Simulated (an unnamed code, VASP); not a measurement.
## Two plane-wave programs on TaSiO4

File INCAR:

```
SYSTEM = TaSiO4
PREC = Accurate ; ENCUT = 600
EDIFF = 1E-6 ; ISMEAR = 0
SIGMA = 0.1 ; LREAL = .FALSE.
LASPH = .TRUE. ; NELM = 60
ALGO = Normal ; ISIF = 3
LWAVE = .FALSE. ; LCHARG = .FALSE.
GGA = PE ; IBRION = 2
NSW = 90 ; EDIFFG = -0.04
```

Contents of KPOINTS:

```
Automatic mesh
0
G
  6 6 4
  0 0 0
```

The input POSCAR:

```
TaSiO4
1.0
    3.4010444900      0.0000000000      0.0000000000
   -1.7005222500      2.9453909300      0.0000000000
    0.0000000000      0.0000000000      7.1890132700
Ta Si O
1 1 4
Direct
    0.0000000000      0.0000000000      0.0000000000
    0.0000000000      0.0000000000      0.5000000000
    0.3333333300      0.6666666700      0.0000000000
    0.6666666700      0.3333333300      0.0000000000
    0.0000000000      0.0000000000      0.2193526900
    0.0000000000      0.0000000000      0.7806473100
```

Input for the unnamed code:

```yaml
crystal:
  lattice:
    - [3.40104449, 0.0, 0.0]
    - [-1.70052225, 2.94539093, 0.0]
    - [0.0, 0.0, 7.18901327]
  atoms:
    - { symbol: Ta, position: [0.0, 0.0, 0.0] }
    - { symbol: Si, position: [0.0, 0.0, 0.5] }
    - { symbol: O, position: [0.33333333, 0.66666667, 0.0] }
    - { symbol: O, position: [0.66666667, 0.33333333, 0.0] }
    - { symbol: O, position: [0.0, 0.0, 0.21935269] }
    - { symbol: O, position: [0.0, 0.0, 0.78064731] }
basis:
  ecutwfc: 420
kpoints:
  mp_grid: { grid: [6, 6, 4] }
hamiltonian:
  xc: pbe
scf:
  occupations: { method: gaussian, width: 0.1 }
  lower_state_search: "off"
output:
  forces: true
  stress: true
  eigenvalues: true
relax:
  adjacent_minimum: "off"
  f_tol: 0.04
  max_steps: 70
  cell: { stress_tol: 0.4 }
```

Alike in both runs: task relaxation of cell and atoms; functional PBE; k mesh 6 × 6 × 4; occupations gaussian, width 0.1 eV; no spin polarisation.

```csv
,VASP,unnamed code
version,VASP 6.6.1,unnamed code
potentials or method,"VASP PAW PBE potentials, release 64 (Ta_pv, Si, O)","scalar-relativistic, plane waves, PAW"
plane-wave cutoff (eV),600,420
valence electrons in the cell,39,41
```

|  | VASP | unnamed code | unnamed code less VASP |
| --- | --- | --- | --- |
| gap on the k mesh at the Fermi level, each at its own relaxed structure (eV) | none | none | - |
| relaxed volume (Å³/atom) | 14.10 | 14.08 | -0.020 |
| relaxed cell length with the largest relative difference (Å) | 7.266 | 7.262 | -0.0046 |
| energy change over the relaxation (meV/atom) | -1918 | -1874 | +44.4 |

A gap of «none» marks a metal or a gap that the smearing closes. The two sets of potentials don't hold the same shells in valence.

Caveats: the volume moved by over 15 % (VASP); an odd number of electrons without spin polarisation forces a metal; a magnetic or distorted state may lie lower. The runs have no spin-orbit coupling, so splittings on Ta are missing.

Cost of the runs:

|  | unnamed code | VASP |
| --- | --- | --- |
| wall time | 26 s | not given |
| run on | 1 thread | 1 core |
| processor | Arm Neoverse V2 | Intel Xeon 6975P-C (Granite Rapids) |
| launch command | `dft run input.yaml --threads 1 --pin off --max-ram 2560MiB --backend cpu --events-out ev --progress --plain --runs-dir out` | `mpirun -np 1 vasp_std > vasp.out` |

Each run was timed once on a host shared with other jobs, which can slow it. The unnamed code's time covers its whole relaxation, of 9 steps. The unnamed code was a development build. These times show the scale of the cost.
